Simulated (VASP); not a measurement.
Calculation: rev-vdW-DF2, VASP's PBE PAW potentials (set 64) (plane waves; VASP).

The input files of a VASP run:

### INCAR
```
SYSTEM = VN
PREC = Accurate; ENCUT = 520; LREAL = .FALSE.
LASPH = .TRUE.
EDIFF = 1E-6; NELM = 100; ALGO = Normal
LMAXMIX = 4
ISMEAR = 1; SIGMA = 0.1
GGA = MK; LUSE_VDW = .TRUE.; AGGAC = 0.0
PARAM1 = 0.1234568; PARAM2 = 0.7114; ZAB_VDW = -1.8867
IBRION = 2; NSW = 60; ISIF = 3
EDIFFG = -0.01
LWAVE = .FALSE.; LCHARG = .FALSE.
```

### KPOINTS
```
Regular mesh
0
G
  14 14 14
```

POSCAR:
```
VN
1.0
  0.0000000000   2.0505644341   2.0505644341
  2.0505644341   0.0000000000   2.0505644341
  2.0505644341   2.0505644341   0.0000000000
V N
1 1
Cart
  0.0000000000   0.0000000000   0.0000000000
  2.0505644341   2.0505644341   2.0505644341
```

POTCAR, in this order: V_sv N (PBE.64 set). Program: vasp_std.

**Question.** Estimate the energy per atom (σ→0), band gap (on the k-mesh).

**Answer.** 
| Quantity | Result |
|---|---|
| energy per atom (σ→0) | -7.863 eV/atom |
| band gap (on the k-mesh) | none (metal, semimetal or under 0.01 eV) |

File OSZICAR:
```
...
DAV:   8    -0.157494209837E+02    0.12710E+00   -0.83780E-01  2911   0.139E+01    0.132E+00
DAV:   9    -0.157268994582E+02    0.22522E-01   -0.63901E-02  2963   0.387E+00    0.327E-01
DAV:  10    -0.157261877724E+02    0.71169E-03   -0.53174E-03  2852   0.933E-01    0.318E-01
DAV:  11    -0.157259571985E+02    0.23057E-03   -0.16325E-03  2729   0.543E-01    0.134E-01
DAV:  12    -0.157259414902E+02    0.15708E-04   -0.36018E-04  2734   0.258E-01    0.606E-02
DAV:  13    -0.157259313288E+02    0.10161E-04   -0.34942E-05  2719   0.822E-02    0.105E-02
DAV:  14    -0.157259311754E+02    0.15345E-06   -0.10359E-06  1767   0.138E-02
   1 F= -.15725931E+02 E0= -.15725969E+02  d E =-.157259E+02
```

The compound is VN in the rock salt structure, which distorts at low temperature. It was relaxed first. The start is the result of an earlier pass. The run is not spin-polarised, so no magnetic state was tried. VASP warned that the highest band is occupied, so more bands are needed.
